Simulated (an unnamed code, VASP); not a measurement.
# SnSe2 in two plane-wave programs

Wanted: the spread between two codes on one cell, functional and k mesh. Of the first pair: The structure shown is the start of the unnamed-code relaxation below; VASP solves that cell, so the two are compared at the walk's first step.

Main program and level: unnamed code; plane waves, with VASP 6.6.1 beside it; r2SCAN with D3(BJ).

## Step 1: The starting structure

It takes space group P-3m1 (No. 164, trigonal). The conventional cell has a = 3.920 Å, b = 3.920 Å, c = 6.140 Å, α = 90.00°, β = 90.00°, γ = 120.00°. Nearest to Se lie 3 Sn at 2.77 Å. Sn has 6 Se at 2.77 Å nearest. Farther neighbours and most contacts between anions are not listed.

As a file:

```cif
data_structure
_symmetry_space_group_name_H-M 'P-3m1'
_symmetry_Int_Tables_number 164
_cell_length_a 3.9200
_cell_length_b 3.9200
_cell_length_c 6.1400
_cell_angle_alpha 90.000
_cell_angle_beta 90.000
_cell_angle_gamma 120.000
_cell_volume 81.71
loop_
_atom_site_label
_atom_site_type_symbol
_atom_site_symmetry_multiplicity
_atom_site_Wyckoff_symbol
_atom_site_fract_x
_atom_site_fract_y
_atom_site_fract_z
_atom_site_occupancy
Se1 Se 2 d 0.33333 0.66667 0.74104 1
Sn1 Sn 1 a 0.00000 0.00000 0.00000 1
```

## Step 2: unnamed code: relaxation, r2SCAN with D3(BJ)

The unnamed code runs on its default PAW (the set named soft_2) files.

The two programs are compared at the cell with which this relaxation starts, whose forces are those of its first step.

Input file input.yaml:

```yaml
crystal:
  lattice:
    - [3.92, 0.0, 0.0]
    - [-1.96, 3.3948195828, 0.0]
    - [0.0, 0.0, 6.14]
  atoms:
    - { symbol: Se, position: [0.3333333333, 0.6666666667, 0.0] }
    - { symbol: Sn, position: [0.0, 0.0, 0.2589576547] }
    - { symbol: Se, position: [0.6666666667, 0.3333333333, 0.5179153094] }
kpoints:
  mp_grid: { grid: [8, 8, 4] }
scf:
  occupations: { method: fixed }
  max_iter: 120
hamiltonian:
  xc: r2scan
  dispersion: d3bj
output: {}
relax:
  f_tol: 0.01
  max_steps: 40
  cell: { fix: [a, b, angles] }
```

Command:

```bash
$ dft run input.yaml --threads 4 --pin off --max-ram 10240MiB --backend cpu --events-out ev --progress --plain --runs-dir out
```

Numbers of over 12 decimals in the logs are rounded to 6 here.

Output:

```text
Warning: the engine holds no damping parameters fitted to this dispersion correction and functional, so the run takes those fitted to r2scan beside the three-body term, which d3bj leaves out (hamiltonian.dispersion, under Limitations)
Engine: dft, x86_64-unknown-linux-gnu
Pseudopotentials: kind: paw
Pseudopotential: Se, paw, valence charge 16, recommended cutoff 500 eV (meta_gga), Se.paw
Pseudopotential: Sn, paw, valence charge 14, recommended cutoff 500 eV (meta_gga), Sn.paw
Functional definition: r2SCAN
  parameter k0 = 0.174
  parameter k1 = 0.065
  parameter a1 = 4.9479
  exchange = r2scan_x(k0 = k0, k1 = k1, a1 = a1)
  correlation = r2scan_c
Crystal: 3 atoms, lattice volume = 81.709 Å³
Basis set: ecut = 500 eV, 2069 PW (Γ), exchange–correlation on 120×120×180 points (64 copies of the dense FFT grid, shifted against one another)
Bands: 28, of which v1, the nominal top of the filled ones, is band 23 counted from 1 (22 counted from 0)
Symmetry: 12 space group operations
Space group: P-3m1 (ITA 164), of the structure as read, at distance tolerance 4.3e-5 Å
k-points: 35 of 256
Non-local potential: Se, projectors of the file, l = 0: 2, l = 1: 2, l = 2: 3, l = 3: 1
Non-local potential: Sn, projectors of the file, l = 0: 2, l = 1: 2, l = 2: 2, l = 3: 2
PAW form: soft (Blöchl's): semilocal exchange-correlation on the pseudo side does not see the compensation charge
PAW frozen core: Se, regenerated for the run's functional (the file was generated under x = pbe(κ = 0.804, μ = 0.219515), c = pbe(β = 0.066725))
PAW frozen core: Sn, regenerated for the run's functional (the file was generated under x = pbe(κ = 0.804, μ = 0.219515), c = pbe(β = 0.066725))
PAW one-centre angular grid: Se, 590 points (default); XC on 160 Gauss nodes
PAW one-centre angular grid: Sn, 590 points (default); XC on 249 of its mesh's 2787 points in the sphere
Initial density: superposition of atomic densities (neutral atoms: chi_scale 0, normalization atom), corrected by the library's trained network
Initial wavefunctions: pseudopotential atomic-orbital guess
Functional: x = r2scan, c = r2scan; τ floored in thin density (d = 2e-4 eV/Å³)
SCF iter   1: F=—  HF=-16996.593205 eV  |F-HF|=—  |Δ(HF+E_count)|=         —  Δρ=6.75e-3  dr2=6.29e-2  dr2_τ=5.49e-3  ethr=1.77e-3  ⟨swp⟩=5.0  Hψ=3571  notcnv=0  defer=102
preconditioner: auto → Resta (q_TF=auto, 2.479 Å⁻¹)  ε∞=3.6  [insulator: Δε(μ)=0.884 eV  Ē_g=10.254 eV  n_scr=22 (ndim 8)  ℏωp=16.4 eV  f_vac=0.073  ε∞_Penn≈3.6]
SCF iter   2: F=—  HF=-16996.599263 eV  |F-HF|=—  |Δ(HF+E_count)|=   6.06e-3  Δρ=3.13e-3  dr2=8.13e-3  dr2_τ=2.30e-4  ethr=1.37e-4  ⟨swp⟩=2.7  Hψ=1914  notcnv=0  defer=103
SCF iter   3: F=—  HF=-16996.599151 eV  |F-HF|=—  |Δ(HF+E_count)|=   1.11e-4  Δρ=1.06e-3  dr2=6.98e-4  dr2_τ=1.36e-5  ethr=1.77e-5  ⟨swp⟩=2.0  Hψ=1144  notcnv=0  defer=70
automatic band count: iteration 3 solves 27 bands in place of 28: the levels show a gap, and the empty bands left out lie too high to hold charge; the band table lists the bands solved (type scf.n_extra_bands for more)
SCF iter   4: F=—  HF=-16996.599215 eV  |F-HF|=—  |Δ(HF+E_count)|=   6.41e-5  Δρ=2.66e-4  dr2=3.65e-5  dr2_τ=1.07e-6  ethr=1.52e-6  ⟨swp⟩=2.0  Hψ=1301  notcnv=0  defer=70
SCF iter   5: F=—  HF=-16996.599232 eV  |F-HF|=—  |Δ(HF+E_count)|=   1.71e-5  Δρ=6.11e-5  dr2=1.97e-6  dr2_τ=4.33e-8  ethr=7.93e-8  ⟨swp⟩=3.0  Hψ=1832  notcnv=0  defer=1
SCF iter   6: F=-16996.599234 eV  HF=-16996.599234 eV  |F-HF|=2.37e-8  |Δ(HF+E_count)|=   1.38e-6  Δρ=6.50e-6  dr2=3.92e-8  dr2_τ=5.04e-10  ethr=2.17e-10  ⟨swp⟩=3.1  Hψ=3829  notcnv=0
SCF 1 converged in 6 iterations: F = -16996.599234 eV  dr2 = 3.92e-8
  greatest PAW one-centre occupation: 1.000 electrons in one spin orbital (limit 2), on the Se atom at site 2 (counted from 0), in its partial waves of l = 2
relax step   1: F+E_penalty+E_count = -16996.59923383 eV  Δ(F+E_penalty+E_count) = +0.000e0 eV  max|allowed force component| = 4.257e-1 eV/Å  Δτ_max = 0.0000 Å  P = -3.437 GPa  Ω = 81.709 Å³  fix = [a, b, alpha, beta, gamma]  reactions: a -3.846, b -3.846 GPa  (6 SCF iters, dr2 threshold 1.00e-7 eV, accepted)
[...]
relax step   2: F+E_penalty+E_count = -16996.52684034 eV  Δ(F+E_penalty+E_count) = +7.239e-2 eV  max|allowed force component| = 9.646e-1 eV/Å  Δτ_max = 0.1409 Å  P = +1.331 GPa  Ω = 81.596 Å³  energy of the carried Pulay correction = +4.055e-6 eV  fix = [a, b, alpha, beta, gamma]  (7 SCF iters, dr2 threshold 3.00e-7 eV, rejected (line search))
[...]
relax step   3: F+E_penalty+E_count = -16996.61959600 eV  Δ(F+E_penalty+E_count) = -2.036e-2 eV  max|allowed force component| = 1.649e-2 eV/Å  Δτ_max = 0.0318 Å  P = -2.003 GPa  Ω = 80.985 Å³  energy of the carried Pulay correction = +2.601e-5 eV  fix = [a, b, alpha, beta, gamma]  reactions: a -2.944, b -2.944 GPa  (10 SCF iters, accepted)
[...]
relax step   4: F+E_penalty+E_count = -16996.61963661 eV  Δ(F+E_penalty+E_count) = -4.061e-5 eV  max|allowed force component| = 5.563e-4 eV/Å  Δτ_max = 0.0005 Å  P = -1.933 GPa  Ω = 80.910 Å³  energy of the carried Pulay correction = +2.870e-5 eV  fix = [a, b, alpha, beta, gamma]  reactions: a -2.896, b -2.896 GPa  (4 SCF iters, dr2 threshold 3.70e-8 eV, accepted)
[...]
relax step   5: F+E_penalty+E_count = -16996.61961045 eV  Δ(F+E_penalty+E_count) = +2.616e-5 eV  max|allowed force component| = 5.788e-4 eV/Å  Δτ_max = 0.0000 Å  P = -1.933 GPa  Ω = 80.910 Å³  fix = [a, b, alpha, beta, gamma]  reactions: a -2.896, b -2.896 GPa  stress off target by 6.48e-3 GPa on what of the cell is left free  SCF on the basis re-selected at this cell (its energy is not comparable with the rows above)  (5 SCF iters)
basis re-selected at this cell: Δ(F+E_penalty+E_count) = +2.616e-5 eV, ΔP = -0.000 GPa vs the last step (what re-selecting the basis moved, of the pressure what is left beyond the Pulay correction that the steps carried, after the strain that the cell walked since its last selection, with what the two solves' SCF thresholds leave and, on support functions, any second-order correction that the steps lacked; it is no m [...]
SCF converged after 5 iterations
Free energy (F): -16996.619610 eV
Harris-Foulkes:  -16996.619610 eV  (|F-HF|=1.46e-11)
Internal energy: -16996.619610 eV  (E = F + TS)
E sigma→0 (E₀):  -16996.619610 eV
Fermi energy:    7.341967 eV
--- Per-component energies (eV) ---
  E_band       = -921.773507
  E_kinetic    = 423.297243
  E_local      = -6122.975653  (includes V_loc(G=0)·N_el)
  E_nonlocal   = -1221.978619
  E_hartree    = 3127.425849
  E_xc         = -569.036759
  E_vxc        = -312.980617  (∫ρ·V_xc dr)
  E_paw        = -8014.822035  (= ΣΔE_a)
  E_vpaw       = 41.326700  (= ΣTr[D̂ρ^β])
  E_aug_tail   = -0.000418  (compensation charges beyond the density's cutoff)
  E_vtau       = 16.686207  (kinetic-family band-sum trace: ∫τ·v_τ [+ j·A + Jᵃ·Aᵃ] dr)
  E_ewald      = -4615.249798
  E_disp       = -0.485199  (pairwise vdW)
  E_core_change = -2.794221  (= ΣΔE_core)
  E_smearing   = -0.000000  (= −TS)
  E_closure    = 0.000000  (closes the sum)
  Σ components = -16996.619610   (vs F -16996.619610, Δ=0.00e0)
--- Forces (eV/Å), atoms counted from 1 ---
  atom   1  Se    -0.00000000    -0.00000000    -0.00057883
  atom   2  Sn     0.00000000     0.00000000     0.00000000
  atom   3  Se    -0.00000000     0.00000000     0.00057883
  max |Σ_I F_I| component: 4.63e-18 eV/Å
--- Stress (GPa, compression-positive) ---
       -2.896333       0.000000       0.000000
       -0.000000      -2.896333       0.000000
       -0.000000       0.000000      -0.006482
  P = ⅓ Tr σ = -1.9330 GPa (-19.330 kbar)
--- Relaxed structure (4 steps of the walk, 3 accepted, 1 SCFs on fresh bases) ---
  F+E_penalty+E_count = -16996.61961045 eV   max|allowed force component| = 5.788e-4 eV/Å   (the final SCF, on the basis selected at the relaxed cell)
  cell:  # Å, volume = 80.9103 Å³
    - [3.920000, 0, 0]
    - [-1.960000, 3.394820, 0]
    - [0, 0, 6.079962]
  atoms:
    - { symbol: Se, position: [0.333333, 0.666667, 0.00526535] }
    - { symbol: Sn, position: [0, 0, 0.2589576547] }
    - { symbol: Se, position: [0.666667, 0.333333, 0.512650] }
```

It took 8.6 s on 4 threads of Intel Xeon Platinum 8488C (Sapphire Rapids), shared host; peak memory 0.7 GiB.

## Step 3: VASP: single point, r2SCAN with D3(BJ), start cell, pair 1

The same cell, functional and mesh now go to VASP, with its own data sets.

Lines of VASP's logs that name or quote its potential files are left out.

Input file INCAR:

```
SYSTEM = SnSe2
PREC = Accurate
ENCUT = 440
EDIFF = 1E-06
NELM = 120
ISMEAR = 0
SIGMA = 0.01
LREAL = .FALSE.
ALGO = Normal
METAGGA = R2SCAN
IVDW = 12
VDW_S6 = 1
VDW_S8 = 0.78981345
VDW_A1 = 0.49484001
VDW_A2 = 5.73083694
LASPH = .TRUE.
NBANDS = 19
LORBIT = 11
LWAVE = .FALSE.
LCHARG = .FALSE.
ISIF = 2
GGA_COMPAT = .FALSE.
EFERMI = MIDGAP
LMIXTAU = .TRUE.
KPAR = 2
```

Input file POSCAR:

```
SnSe2
1.0
    3.9200000000      0.0000000000      0.0000000000
   -1.9600000000      3.3948200000      0.0000000000
    0.0000000000      0.0000000000      6.1400000000
Se Sn
2 1
Direct
    0.3333333333      0.6666666667      0.0000000000
    0.6666666667      0.3333333333      0.5179153094
    0.0000000000      0.0000000000      0.2589576547
```

Input file KPOINTS:

```
Automatic mesh
0
Gamma
8 8 4
0 0 0
```

The projector-augmented-wave data sets are Se and Sn_d (PBE family, release 64).

Command:

```bash
$ mpirun -np 2 vasp_std
```

Output:

```text
[banner, memory and clock lines left out]
running    2 mpi-ranks, on    1 nodes
 distrk:  each k-point on    1 cores,    2 groups
 distr:  one band on    1 cores,    1 groups

 POSCAR found type information on POSCAR SeSn
 POSCAR found :  2 types and       3 ions
|                                                                             |
|               ----> ADVICE to this user running VASP <----                  |
|                                                                             |
|     You enforced a specific xc type in the INCAR file but a different       |
|     [... a line on the potential file left out ...]
|     I HOPE YOU KNOW WHAT YOU ARE DOING!                                     |
|                                                                             |

 LDA part: xc-table for (None), standard interpolation
 POSCAR, INCAR and KPOINTS ok, starting setup
 FFT: planning ... GRIDC
 FFT: planning ... GRID_SOFT
 FFT: planning ... GRID
 WAVECAR not read
 entering main loop
       N       E                     dE             d eps       ncg     rms          rms(c)
DAV:   1     0.148035608481E+03    0.14804E+03   -0.11510E+04  1339   0.142E+03
DAV:   2    -0.369314190993E+02   -0.18497E+03   -0.17944E+03  1414   0.362E+02
DAV:   3    -0.584203529300E+02   -0.21489E+02   -0.20978E+02  1647   0.115E+02
DAV:   4    -0.590768468511E+02   -0.65649E+00   -0.65537E+00  1570   0.214E+01
DAV:   5    -0.590904522104E+02   -0.13605E-01   -0.13604E-01  1775   0.336E+00    0.536E+00
DAV:   6    -0.564376009428E+02    0.26529E+01   -0.16493E+00  1686   0.184E+01    0.365E+00
DAV:   7    -0.537797589750E+02    0.26578E+01   -0.73091E-01  1396   0.548E+00    0.141E+00
DAV:   8    -0.545053084766E+02   -0.72555E+00   -0.58402E-01  1354   0.543E+00    0.605E-01
DAV:   9    -0.544817681037E+02    0.23540E-01   -0.15792E-01  1393   0.292E+00    0.378E-01
DAV:  10    -0.545506358774E+02   -0.68868E-01   -0.24956E-02  1360   0.123E+00    0.243E-01
DAV:  11    -0.545799595085E+02   -0.29324E-01   -0.58349E-02  1366   0.189E+00    0.169E-01
DAV:  12    -0.545812312610E+02   -0.12718E-02   -0.47629E-03  1504   0.515E-01    0.113E-01
DAV:  13    -0.545821612323E+02   -0.92997E-03   -0.40945E-04  1401   0.192E-01    0.787E-02
DAV:  14    -0.545840798497E+02   -0.19186E-02   -0.18346E-03  1336   0.384E-01    0.249E-02
DAV:  15    -0.545842553441E+02   -0.17549E-03   -0.31141E-04  1396   0.158E-01    0.244E-02
DAV:  16    -0.545841847154E+02    0.70629E-04   -0.17684E-04  1378   0.115E-01    0.229E-02
DAV:  17    -0.545842273071E+02   -0.42592E-04   -0.10169E-05  1534   0.239E-02    0.150E-02
DAV:  18    -0.545842448009E+02   -0.17494E-04   -0.15164E-05  1357   0.364E-02    0.452E-03
DAV:  19    -0.545842816856E+02   -0.36885E-04   -0.22072E-05  1348   0.430E-02    0.581E-03
DAV:  20    -0.545842812211E+02    0.46446E-06   -0.15129E-06  1059   0.100E-02
   1 F= -.55064628E+02 E0= -.55064628E+02  d E =0.000000E+00
```

(Part 1 of 2 ends here.)

[Lines on the potential files, build, host, timing and source positions are cut from VASP's logs without a mark.]

[Logs are printed without paths, hosts, clocks, repeated set-up lines and the standing remarks that a program may print on its own settings, such as how far it seeks lower states.]

[Hosts, paths, dates, database ids (printed as entryN), source tags and the programs' standing remarks are cut or masked in the printed files.]

[VASP runs that did not converge can be left out without a line of their own.]
